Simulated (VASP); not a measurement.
A 71-atom supercell of GaN (wurtzite) holds C on the Ga site with a neighbouring N vacancy in charge state -2. It is relaxed twice: without spin polarisation (a closed-shell state of 0 μB; an open-shell singlet was not tried), and spin-polarised with the total moment held at 2 μB. Calculation: PBE GGA, VASP's PBE PAW potentials (set 64) (plane waves; VASP). Numerical set-up: PREC = Normal, LREAL = Auto, ISYM = 0, NELECT = 286.0, EDIFF = 1E-5, 400 eV cut-off, 1×1×1 Γ-centred mesh, Gaussian smearing of 0.050 eV, potentials Ga N C.

The cell is charged, with a uniform compensating background. The supercell is sampled at Γ alone, which is coarse: total energies, pressure and levels can be off, energies of defects by several tenths of an eV.

**Question.** Which of these two spin states lies lower, and by how much?

**Answer.** The state with 2 μB lies lower, by 0.19 eV.

The cell is a supercell with a defect, built from GaN (wurtzite).
